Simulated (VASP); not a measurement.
Data:

```yaml
crystal:
  lattice:
    - [0.00000, 2.65582, 2.65582]
    - [2.65582, 0.00000, 2.65582]
    - [2.65582, 2.65582, 0.00000]
  atoms:
    - { symbol: Co, position: [0.00000, 0.00000, 0.00000] }
    - { symbol: Si, position: [0.25000, 0.25000, 0.25000] }
    - { symbol: Si, position: [0.75000, 0.75000, 0.75000] }
```

All values below come from PBEsol GGA, VASP's PBE PAW potentials (set 64) (plane waves; VASP). Settings: 480 eV cut-off, 14×14×14 Γ-centred mesh, first-order Methfessel-Paxton smearing of 0.10 eV, potentials Co Si.

Each row applies one change to this cell, which was relaxed at other settings and keeps the small stress of the first row; at a fixed cut-off the stress holds a Pulay part, so it need not integrate to ΔE exactly. Stress is in GPa, positive when the cell is compressed.

```csv
change,ΔE (meV/atom),σxx,σyy,σzz,"largest shear component, with its sign (GPa)",largest force (eV/Å)
none,0.0,0.14,0.14,0.14,0.00,0.000
uniaxial strain of +0.5 % along z,0.2,-0.67,-0.67,-1.15,0.00,0.000
uniaxial strain of -0.5 % along z,0.3,0.96,0.96,1.47,0.00,0.000
uniaxial strain of +1.0 % along z,0.8,-1.45,-1.45,-2.40,0.00,0.000
uniaxial strain of -1.0 % along z,1.2,1.79,1.79,2.87,0.00,0.000
uniaxial strain of +1.5 % along z,2.0,-2.20,-2.20,-3.60,0.00,0.000
uniaxial strain of +2.0 % along z,?,?,?,?,?,?
uniaxial strain of +2.5 % along z,?,?,?,?,?,?
```

Q: What belongs in the gaps?

A: 
- uniaxial strain of +2.0 % along z, ΔE (meV/atom): 3.6
- uniaxial strain of +2.0 % along z, σxx: -2.93
- uniaxial strain of +2.0 % along z, σyy: -2.93
- uniaxial strain of +2.0 % along z, σzz: -4.78
- uniaxial strain of +2.0 % along z, largest shear component, with its sign (GPa): 0.00
- uniaxial strain of +2.0 % along z, largest force (eV/Å): 0.000
- uniaxial strain of +2.5 % along z, ΔE (meV/atom): 5.6
- uniaxial strain of +2.5 % along z, σxx: -3.64
- uniaxial strain of +2.5 % along z, σyy: -3.64
- uniaxial strain of +2.5 % along z, σzz: -5.94
- uniaxial strain of +2.5 % along z, largest shear component, with its sign (GPa): 0.00
- uniaxial strain of +2.5 % along z, largest force (eV/Å): 0.000

Failed runs are left out, and for metals the shear rows, which the mesh's noise covers.

The compound is CoSi2 in the fluorite structure. The run is not spin-polarised, so no magnetic state was tried. The electron count is odd and the run is not spin-polarised, which forces a metal.
